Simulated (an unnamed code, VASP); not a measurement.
## HfN (HfN strained to the junction's net) in two plane-wave programs

Wanted: the spread between two codes on one cell, functional and k mesh. The cell is generated by rule, not measured, and may not be a known phase. The structure shown is the end of the unnamed-code relaxation below.

Program: the unnamed code. Level of theory: plane waves, with VASP 6.6.1 beside it; PBE. Results are calculated unless marked as measured.

### Step 1. The starting structure

The structure is trigonal, space group R-3m (No. 166). The conventional cell has a = 3.167 Å, b = 3.167 Å, c = 7.987 Å, α = 90.00°, β = 90.00°, γ = 120.00°. Hf has 6 N at 2.26 Å nearest. Nearest to N lie 6 Hf at 2.26 Å. Farther neighbours and most contacts between anions are not listed.

### Step 2. The unnamed code: relaxation, PBE

The unnamed code runs on its default PAW (the set named soft_2) files.

This run makes the geometry at which the two programs are then compared.

File input.yaml:

```yaml
crystal:
  lattice:
    - [3.167, 0.0, 0.0]
    - [-1.5835, 2.7427024538, 0.0]
    - [0.0, 0.0, 7.9082494583]
  atoms:
    - { symbol: Hf, position: [0.0, 0.0, 0.0] }
    - { symbol: "N", position: [0.3333333333, 0.6666666667, 0.1666666667] }
    - { symbol: Hf, position: [0.6666666667, 0.3333333333, 0.3333333333] }
    - { symbol: "N", position: [0.0, 0.0, 0.5] }
    - { symbol: Hf, position: [0.3333333333, 0.6666666667, 0.6666666667] }
    - { symbol: "N", position: [0.6666666667, 0.3333333333, 0.8333333333] }
kpoints:
  mp_grid: { grid: [12, 12, 4] }
scf:
  occupations: { method: fermi_dirac, width: 0.1 }
  max_iter: 150
hamiltonian:
  xc: pbe
relax:
  f_tol: 0.01
  max_steps: 40
  cell: { fix: [a, b, angles] }
```

Run with:

```
dft run input.yaml --threads 4 --pin off --max-ram 12288MiB --backend cpu --events-out ev --progress --plain --runs-dir out
```

Numbers of over 12 decimals in the logs are rounded to 6 here.

Log:

```text
Engine: dft, aarch64-unknown-linux-gnu
Pseudopotentials: kind: paw
Pseudopotential: Hf, paw, valence charge 26, recommended cutoff 420 eV (normal), Hf.paw
Pseudopotential: N, paw, valence charge 5, recommended cutoff 420 eV (normal), N.paw
Functional definition: PBE
  parameter kappa = 0.804
  parameter beta = 0.066725
  exchange = pbe_x(kappa = kappa, mu = beta*pi^2/3)
  correlation = pbe_c(beta = beta)
Crystal: 6 atoms, lattice volume = 68.692 Å³
Basis set: ecut = 420 eV, 1335 PW (Γ), exchange–correlation on 48×48×108 points (8 copies of the dense FFT grid, shifted against one another)
Bands: 56, of which v1, the nominal top of the filled ones, is band 47 counted from 1 (46 counted from 0)
Symmetry: 36 space group operations
Space group: R-3m (ITA 166), of the structure as read, at distance tolerance 4.1e-5 Å
k-points: 69 of 576
Non-local potential: Hf, projectors of the file, l = 0: 3, l = 1: 2, l = 2: 2, l = 3: 3
Non-local potential: N, projectors of the file, l = 0: 2, l = 1: 2, l = 2: 1
PAW form: soft (Blöchl's): semilocal exchange-correlation on the pseudo side does not see the compensation charge
PAW one-centre angular grid: Hf, 590 points (default); XC on 64 Gauss nodes
PAW one-centre angular grid: N, 110 points (default); XC on 64 Gauss nodes
Initial density: superposition of atomic densities (neutral atoms: chi_scale 0, normalization atom), corrected by the library's trained network
Initial wavefunctions: pseudopotential atomic-orbital guess
Functional: x = pbe(κ = 0.804, μ = 0.219515), c = pbe(β = 0.066725)
SCF iter   1: F=—  HF=-48326.049847 eV  |F-HF|=—  |Δ(HF+E_count)|=         —  Δρ=5.41e-3  dr2=2.41e-2  ethr=1.77e-3  ⟨swp⟩=5.0  Hψ=11618  notcnv=0  defer=2
preconditioner: auto → Kerker (q_TF=auto, 2.870 Å⁻¹)  [metal: Δε(μ)=0.036 eV  Ē_g=18.144 eV  σ=0.100 eV  W_gap=0.09  n_scr=36 (ndim 8)  ℏωp=41.8 eV  f_vac=0.000  D(μ)=1.74/eV (n_scr^D=4)]
SCF iter   2: F=—  HF=-48326.044046 eV  |F-HF|=—  |Δ(HF+E_count)|=   5.80e-3  Δρ=1.41e-3  dr2=1.20e-3  ethr=2.59e-5  ⟨swp⟩=2.0  Hψ=6775  notcnv=0  defer=5
SCF iter   3: F=—  HF=-48326.043623 eV  |F-HF|=—  |Δ(HF+E_count)|=   4.23e-4  Δρ=7.57e-4  dr2=2.52e-4  ethr=1.29e-6  ⟨swp⟩=2.0  Hψ=6028  notcnv=0  defer=5
SCF iter   4: F=—  HF=-48326.043565 eV  |F-HF|=—  |Δ(HF+E_count)|=   5.81e-5  Δρ=3.56e-4  dr2=3.57e-5  ethr=2.71e-7  ⟨swp⟩=2.0  Hψ=6971  notcnv=0  defer=5
SCF iter   5: F=—  HF=-48326.043566 eV  |F-HF|=—  |Δ(HF+E_count)|=   8.61e-7  Δρ=6.40e-5  dr2=1.08e-6  ethr=3.84e-8  ⟨swp⟩=3.0  Hψ=8151  notcnv=0  defer=5
SCF iter   6: F=—  HF=-48326.043566 eV  |F-HF|=—  |Δ(HF+E_count)|=   3.72e-7  Δρ=1.11e-5  dr2=4.84e-8  ethr=1.08e-10  ⟨swp⟩=6.2  Hψ=17887  notcnv=0
SCF iter   7: F=-48326.043566 eV  HF=-48326.043566 eV  |F-HF|=1.44e-9  |Δ(HF+E_count)|=   2.75e-9  Δρ=2.48e-6  dr2=2.20e-9  ethr=5.21e-11  ⟨swp⟩=4.6  Hψ=14113  notcnv=0
SCF 1 converged in 7 iterations: F = -48326.043566 eV  dr2 = 2.20e-9
  greatest PAW one-centre occupation: 0.998 electrons in one spin orbital (limit 2), on the Hf atom at site 4 (counted from 0), in its partial waves of l = 0
relax step   1: F+E_penalty+E_count = -48326.04356574 eV  Δ(F+E_penalty+E_count) = +0.000e0 eV  max|allowed force component| = 3.297e-27 eV/Å  Δτ_max = 0.0000 Å  P = +7.477 GPa  Ω = 68.692 Å³  fix = [a, b, alpha, beta, gamma]  reactions: a +9.039, b +9.039 GPa  (7 SCF iters, dr2 threshold 1.00e-7 eV, accepted)
[...]
relax step   4: F+E_penalty+E_count = -48326.05050492 eV  Δ(F+E_penalty+E_count) = -3.448e-5 eV  max|allowed force component| = 1.404e-28 eV/Å  Δτ_max = 0.0000 Å  P = +4.666 GPa  Ω = 69.361 Å³  energy of the carried Pulay correction = -2.089e-3 eV  fix = [a, b, alpha, beta, gamma]  reactions: a +6.998, b +6.998 GPa  (5 SCF iters, dr2 threshold 1.11e-8 eV, accepted)
[...]
relax step   5: F+E_penalty+E_count = -48326.05264673 eV  Δ(F+E_penalty+E_count) = -2.142e-3 eV  max|allowed force component| = 4.571e-29 eV/Å  Δτ_max = 0.0000 Å  P = +4.703 GPa  Ω = 69.361 Å³  fix = [a, b, alpha, beta, gamma]  reactions: a +7.017, b +7.017 GPa  stress off target by 7.61e-2 GPa on what of the cell is left free  SCF on the basis re-selected at this cell (its energy is not comparable with the rows above)  (6 SCF iters)
[...]
relax step   6: F+E_penalty+E_count = -48326.05261410 eV  Δ(F+E_penalty+E_count) = +3.263e-5 eV  max|allowed force component| = 1.272e-28 eV/Å  Δτ_max = 0.0000 Å  P = +4.656 GPa  Ω = 69.373 Å³  energy of the carried Pulay correction = -3.547e-5 eV  fix = [a, b, alpha, beta, gamma]  reactions: a +6.983, b +6.983 GPa  (4 SCF iters, dr2 threshold 1.45e-8 eV, accepted)
[...]
relax step   7: F+E_penalty+E_count = -48326.05263782 eV  Δ(F+E_penalty+E_count) = -2.372e-5 eV  max|allowed force component| = 2.053e-28 eV/Å  Δτ_max = 0.0000 Å  P = +4.656 GPa  Ω = 69.373 Å³  fix = [a, b, alpha, beta, gamma]  reactions: a +6.983, b +6.983 GPa  stress off target by 3.34e-3 GPa on what of the cell is left free  SCF on the basis re-selected at this cell (its energy is not comparable with the rows above)  (4 SCF iters)
basis re-selected at this cell: Δ(F+E_penalty+E_count) = -2.372e-5 eV, ΔP = +0.000 GPa vs the last step (what re-selecting the basis moved, of the pressure what is left beyond the Pulay correction that the steps carried, after the strain that the cell walked since its last selection, with what the two solves' SCF thresholds leave and, on support functions, any second-order correction that the steps lacked; it is no m [...]
SCF converged after 4 iterations
Free energy (F): -48326.052638 eV
Harris-Foulkes:  -48326.052638 eV  (|F-HF|=7.28e-12)
Internal energy: -48325.995439 eV  (E = F + TS)
E sigma→0 (E₀):  -48326.024038 eV
Entropy (-TS):   -0.057199 eV (-9.533 meV/atom)
Fermi energy:    23.797970 eV
--- Per-component energies (eV) ---
  E_band       = 539.643114
  E_kinetic    = 1671.282157
  E_local      = -14185.003764  (includes V_loc(G=0)·N_el)
  E_nonlocal   = -3595.272868
  E_hartree    = 6735.241025
  E_xc         = -1085.332256
  E_vxc        = -1035.078035  (∫ρ·V_xc dr)
  E_paw        = -21164.297047  (= ΣΔE_a)
  E_vpaw       = 4213.233439  (= ΣTr[D̂ρ^β])
  E_aug_tail   = 0.000289  (compensation charges beyond the density's cutoff)
  E_ewald      = -16702.612975
  E_smearing   = -0.057199  (= −TS)
  E_closure    = -0.000000  (closes the sum)
  Σ components = -48326.052638   (vs F -48326.052638, Δ=0.00e0)
--- Forces (eV/Å), atoms counted from 1 ---
  atom   1  Hf     0.00000000    -0.00000000     0.00000000
  atom   2  N      0.00000000     0.00000000     0.00000000
  atom   3  Hf     0.00000000     0.00000000     0.00000000
  atom   4  N     -0.00000000     0.00000000     0.00000000
  atom   5  Hf     0.00000000    -0.00000000     0.00000000
  atom   6  N     -0.00000000    -0.00000000     0.00000000
  max |Σ_I F_I| component: 1.24e-28 eV/Å
--- Stress (GPa, compression-positive) ---
        6.982978       0.000000       0.000000
        0.000000       6.982978       0.000000
        0.000000       0.000000       0.003345
  P = ⅓ Tr σ = 4.6564 GPa (46.564 kbar)
--- Relaxed structure (5 steps of the walk, 5 accepted, 2 SCFs on fresh bases) ---
  F+E_penalty+E_count = -48326.05263782 eV   max|allowed force component| = 2.053e-28 eV/Å   (the final SCF, on the basis selected at the relaxed cell)
  cell:  # Å, volume = 69.3726 Å³
    - [3.167000, 0, 0]
    - [-1.583500, 2.742702, 0]
    - [0, 0, 7.986581]
  atoms:
    - { symbol: Hf, position: [0, 0, 0] }
    - { symbol: N, position: [0.333333, 0.666667, 0.166667] }
    - { symbol: Hf, position: [0.666667, 0.333333, 0.333333] }
    - { symbol: N, position: [0, 0, 0.500000] }
    - { symbol: Hf, position: [0.333333, 0.666667, 0.666667] }
    - { symbol: N, position: [0.666667, 0.333333, 0.833333] }
```

The job ended after 23 s (4 threads of Arm Neoverse V1, shared host; peak memory 0.55 GiB).

### Step 3. VASP: single point, PBE

The same cell, functional, mesh and smearing now go to VASP, with its own data sets.

Lines of VASP's logs that name or quote its potential files are left out.

File INCAR:

```
SYSTEM = HfN
PREC = Accurate
ENCUT = 600
EDIFF = 1E-06
NELM = 120
ISMEAR = -1
SIGMA = 0.1
LREAL = .FALSE.
ALGO = Normal
GGA = PE
NBANDS = 28
LASPH = .TRUE.
LORBIT = 11
LWAVE = .FALSE.
LCHARG = .FALSE.
ISIF = 2
GGA_COMPAT = .FALSE.
KPAR = 2
```

File POSCAR:

```
HfN
1.0
    3.1670000000      0.0000000000      0.0000000000
   -1.5835000000      2.7427024538      0.0000000000
    0.0000000000      0.0000000000      7.9865814149
Hf N
3 3
Direct
    0.0000000000      0.0000000000      0.0000000000
    0.6666666667      0.3333333333      0.3333333333
    0.3333333333      0.6666666667      0.6666666667
    0.3333333333      0.6666666667      0.1666666667
    0.0000000000      0.0000000000      0.5000000000
    0.6666666667      0.3333333333      0.8333333333
```

File KPOINTS:

```
Automatic mesh
0
Gamma
12 12 4
0 0 0
```

Potentials, in the order of the species: Hf_pv and N (PBE family, release 64).

Run with:

```
mpirun -np 2 vasp_std
```

Log:

```text
[banner, memory and clock lines left out]
running    2 mpi-ranks, on    1 nodes
 distrk:  each k-point on    1 cores,    2 groups
 distr:  one band on    1 cores,    1 groups

 POSCAR found type information on POSCAR HfN
 POSCAR found :  2 types and       6 ions
 LDA part: xc-table for (Slater+PW92), standard interpolation
 POSCAR, INCAR and KPOINTS ok, starting setup
 FFT: planning ... GRIDC
 FFT: planning ... GRID_SOFT
 FFT: planning ... GRID
 WAVECAR not read
 entering main loop
       N       E                     dE             d eps       ncg     rms          rms(c)
DAV:   1     0.242015882804E+03    0.24202E+03   -0.27118E+04  3864   0.177E+03
DAV:   2    -0.588062140271E+02   -0.30082E+03   -0.29232E+03  4844   0.419E+02
DAV:   3    -0.740672951920E+02   -0.15261E+02   -0.15048E+02  4832   0.814E+01
DAV:   4    -0.742846070910E+02   -0.21731E+00   -0.21526E+00  5048   0.968E+00
DAV:   5    -0.742870933650E+02   -0.24863E-02   -0.24693E-02  4956   0.825E-01    0.843E+01
DAV:   6    -0.654389806522E+02    0.88481E+01   -0.53426E+01  4476   0.344E+01    0.688E+01
DAV:   7    -0.653326520205E+02    0.10633E+00   -0.41452E+00  4472   0.115E+01    0.270E+01
DAV:   8    -0.652897417420E+02    0.42910E-01   -0.22396E-01  4976   0.279E+00    0.394E+00
DAV:   9    -0.652801926538E+02    0.95491E-02   -0.66947E-02  4564   0.141E+00    0.353E+00
DAV:  10    -0.652783893046E+02    0.18033E-02   -0.11646E-02  4588   0.608E-01    0.368E-01
DAV:  11    -0.652783830179E+02    0.62867E-05   -0.69356E-04  4744   0.168E-01    0.264E-01
DAV:  12    -0.652783717104E+02    0.11307E-04   -0.62716E-05  4796   0.433E-02    0.890E-02
DAV:  13    -0.652783730890E+02   -0.13786E-05   -0.26986E-06  3992   0.112E-02    0.107E-02
DAV:  14    -0.652783731145E+02   -0.25512E-07   -0.62546E-08  2700   0.202E-03
   1 F= -.65278373E+02 E0= -.65249881E+02  d E =-.569849E-01
```

Hardware: 2 MPI ranks of Intel Xeon Platinum 8375C at 2.90GHz (Ice Lake), shared host.

OUTCAR, selected parts (step 3):

```text
ion  position               nearest neighbor table
   1  0.000  0.000  0.000-   4 2.26   6 2.26   6 2.26   4 2.26   6 2.26   4 2.26   2 3.23   3 3.23
                             3 3.23   2 3.23   2 3.23   3 3.23
   2  0.667  0.333  0.333-   4 2.26   4 2.26   4 2.26   5 2.26   5 2.26   5 2.26   1 3.23   1 3.23
                             1 3.23   3 3.23   3 3.23   3 3.23
   3  0.333  0.667  0.667-   6 2.26   6 2.26   6 2.26   5 2.26   5 2.26   5 2.26   1 3.23   1 3.23
                             1 3.23   2 3.23   2 3.23   2 3.23
   4  0.333  0.667  0.167-   2 2.26   2 2.26   2 2.26   1 2.26   1 2.26   1 2.26
   5  0.000  0.000  0.500-   2 2.26   3 2.26   2 2.26   3 2.26   2 2.26   3 2.26
   6  0.667  0.333  0.833-   3 2.26   3 2.26   3 2.26   1 2.26   1 2.26   1 2.26

  LATTYP: Found a hexagonal cell.
 ALAT       =     3.1670000000
 C/A-ratio  =     2.5218128876

 Subroutine GETGRP returns: Found 12 space group operations
 (whereof 12 operations were pure point group operations)

The static configuration has the point symmetry D_3d.

 Found     69 irreducible k-points:

   k-points           NKPTS =     69   k-points in BZ     NKDIM =     69   number of bands    NBANDS=     28

   dimension x,y,z NGX =    28 NGY =   28 NGZ =   64
   dimension x,y,z NGXF=    56 NGYF=   56 NGZF=  128

   ENCUT  =  600.0 eV  44.10 Ry    6.64 a.u.   6.33  6.33 15.95*2*pi/ulx,y,z

   NELECT =      45.0000    total number of electrons

 k-points in reciprocal lattice and weights: Automatic mesh
   0.00000000  0.00000000  0.00000000       0.002
   0.08333333  0.00000000  0.00000000       0.010
   0.16666667  0.00000000  0.00000000       0.010
   0.25000000  0.00000000  0.00000000       0.010
   0.33333333 -0.00000000  0.00000000       0.010
   0.41666667  0.00000000  0.00000000       0.010
   0.50000000  0.00000000  0.00000000       0.005
   0.08333333  0.08333333  0.00000000       0.010
   0.16666667  0.08333333  0.00000000       0.021
[...]
0.33333333  0.25000000  0.50000000       0.021
   0.33333333  0.33333333  0.50000000       0.003

 average (electrostatic) potential at core
       1 -34.7415       2 -34.7415       3 -34.7415       4 -61.5877       5 -61.5877
       6 -61.5877

 E-fermi :   8.3285

 k-point     1 :       0.0000    0.0000    0.0000
  band No.  band energies     occupation
    ...
     20       5.3911      2.00000
     21       5.3911      2.00000
     22       7.6879      1.99670
     23       8.1556      1.69874
     24       8.1556      1.69874
     25       9.7262      0.00000
     26       9.7262      0.00000
     27      10.1638      0.00000
     28      10.3352      0.00000

 k-point     2 :       0.0833    0.0000    0.0000
  band No.  band energies     occupation
    ...
     19       4.6709      2.00000
     20       4.9319      2.00000
     21       5.1202      2.00000
     22       7.8354      1.98568
     23       8.2334      1.44273
     24       8.4570      0.43358
     25       8.9979      0.00247
     26       9.5540      0.00001
     27      10.3064      0.00000
     28      10.5020      0.00000

 k-point     3 :       0.1667    0.0000    0.0000
  band No.  band energies     occupation
    ...
     19       3.4794      2.00000
     20       4.2188      2.00000
     21       4.5445      2.00000
     22       7.8491      1.98358
     23       7.8960      1.97388
     24       8.7242      0.03755
     25       9.1957      0.00034
     26       9.7610      0.00000
     27      10.2691      0.00000
     28      11.2726      0.00000

  Total        1.9573876      1.9573876     -1.0993836      0.0000000     -0.0000000      0.0000000
  in kB       45.2063813     45.2063813    -25.3905522      0.0000000     -0.0000000      0.0000000
  external PRESSURE =      21.6740701 kB  Pullay stress =       0.0000000 kB

  energy-cutoff  :      600.00
  volume of cell :       69.37
      direct lattice vectors                 reciprocal lattice vectors
     3.167000000  0.000000000  0.000000000     0.315756236  0.182301948  0.000000000
    -1.583500000  2.742702454  0.000000000     0.000000000  0.364603896  0.000000000
     0.000000000  0.000000000  7.986581415     0.000000000  0.000000000  0.125210018

 POSITION                                       TOTAL-FORCE (eV/Angst)
 -----------------------------------------------------------------------------------
      0.00000      0.00000      0.00000         0.000000     -0.000000      0.000000
      1.58350      0.91423      2.66219         0.000000     -0.000000      0.000000
     -0.00000      1.82847      5.32439         0.000000      0.000000      0.000000
     -0.00000      1.82847      1.33110         0.000000     -0.000000     -0.000000
      0.00000      0.00000      3.99329        -0.000000     -0.000000      0.000000
      1.58350      0.91423      6.65548        -0.000000     -0.000000      0.000000
 -----------------------------------------------------------------------------------
    total drift:                               -0.000000      0.000000      0.000000

  FREE ENERGIE OF THE ION-ELECTRON SYSTEM (eV)
  ---------------------------------------------------
  free  energy   TOTEN  =       -65.2783731145 eV

  energy  without entropy=      -65.2213881953  energy(sigma->0) =      -65.24988065

 total charge
# of ion       s       p       d       tot
------------------------------------------
    1        0.291   6.567   1.756   8.614
    2        0.291   6.567   1.756   8.614
    3        0.291   6.567   1.756   8.614
    4        1.231   2.501   0.000   3.732
    5        1.231   2.501   0.000   3.732
    6        1.231   2.501   0.000   3.732
--------------------------------------------------
tot          4.566  27.204   5.269  37.038

[... 3 further parts left out ...]
```

Harder data sets than Hf_pv exist (the GW ones), and pressures, volumes and forces can shift noticeably with them.

### Step 4. Comparison

Known differences besides the potentials themselves: the data sets hold 93 valence electrons in the unnamed code (on its default PAW (the set named soft_2) files) and 45 in VASP; the cutoff is 420 eV in the unnamed code and 600 eV in VASP; the unnamed code's pressure holds a Pulay correction, VASP's none. Total energies have different zeros and are not compared.

The two programs side by side:

| quantity | unnamed code | VASP | difference |
| --- | --- | --- | --- |
| pressure (GPa) | 4.66 | 2.17 | +2.49 |

### Step 5. What came out

```yaml
difference_in_pressure_single_point_pbe: 2.5 GPa
```

In words: The difference in pressure is 2.5 GPa (single point, PBE), beyond the 1 GPa picked in this series as the mark of a large difference. The data sets hold unlike numbers of valence electrons (93 in the unnamed code and 45 in VASP), so part of the differences may come from the potentials. What causes the difference of the single point, PBE pair stays open here. Such differences can come from data sets, numerical settings and the points named under the comparisons, not from the functional's error against experiment.

[Lines on the potential files, build, host, timing and source positions are cut from VASP's logs without a mark.]

[Logs are printed without paths, hosts, clocks, repeated set-up lines and the standing remarks that a program may print on its own settings, such as how far it seeks lower states.]

[Hosts, paths, dates, database ids (printed as entryN), source tags and the programs' standing remarks are cut or masked in the printed files.]

[VASP runs that did not converge can be left out without a line of their own.]
